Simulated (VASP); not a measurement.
# InAs (space group F-43m): computed properties

These are PBE GGA with D3 dispersion (Becke-Johnson damping), VASP's PBE PAW potentials (set 64) (plane waves; VASP) values and carry that method's errors.

For InAs, the space group comes out as F-43m (216). The cell is a = 6.1123 Å, b = 6.1123 Å, c = 6.1123 Å, α = 90.00°, β = 90.00°, γ = 90.00°, the volume per atom is 28.55 Å³/atom and the band gap (over mesh and band path) comes out as none (metal, semimetal or under 0.01 eV). The band gap with spin-orbit coupling comes out as none (metallic). The density is 5.52 g/cm³.

```
CELL_PARAMETERS angstrom
      0.00000     3.05617     3.05617
      3.05617     0.00000     3.05617
      3.05617     3.05617     0.00000
ATOMIC_POSITIONS crystal
  As 0.25000 0.25000 0.25000
  In 0.00000 0.00000 0.00000
```

Unless said otherwise, spin-orbit coupling is left out, though it shifts the bands of the heavy elements here.

The structure comes from a measured InAs entry (F-43m) of the Crystallography Open Database, whose conditions weren't checked. It was relaxed first. Symmetry was kept, so distortions that lower it aren't found.
